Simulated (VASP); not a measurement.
Given:

```
CELL_PARAMETERS angstrom
     -1.65257     1.65257     1.65257
      1.65257    -1.65257     1.65257
      1.65257     1.65257    -1.65257
ATOMIC_POSITIONS crystal
  Ta 0.00000 0.00000 0.00000
```

All values below come from r2SCAN meta-GGA, VASP's PBE PAW potentials (set 64) (plane waves; VASP 6.6.1). Settings: 480 eV cut-off, 18×18×18 Γ-centred mesh, first-order Methfessel-Paxton smearing of 0.10 eV, potentials Ta_pv.

Stress in GPa, positive for a compressed cell; the cube axes lie along x, y and z, and the ions stay on their sites.

```tsv
strain	σxx	σyy	σzz
none	0.49	0.49	0.49
εzz = +0.5 %	-0.28	-0.28	-1.02
εzz = -0.5 %	1.30	1.30	2.04
εzz = +1.0 %	-1.06	-1.06	-2.42
εzz = -1.0 %	2.18	2.18	3.55
εzz = +1.5 %	-1.82	-1.82	-3.67
εzz = -1.5 %	3.12	3.12	4.97
εzz = +2.0 %	-2.61	-2.61	-4.83
εzz = -2.0 %	4.11	4.11	6.34
```

**Question.** Fit C11 and C12 to these rows, and predict the stress for εzz = -3.0 %.

**Answer.** Least squares on Δσ_i = −C11 ε_i − C12 (ε_j + ε_k) over all components shown gives C11 = 285 GPa and C12 = 166 GPa, and so σxx, σyy, σzz = 5.47, 5.47, 9.05 GPa. The run gave 6.13, 6.13, 9.18 GPa; the difference holds the non-linear terms and numerical noise.

Left out are shears, moved atoms, failed runs and, from the fit, strains over 2.5 %.

The compound is Ta in the bcc structure.
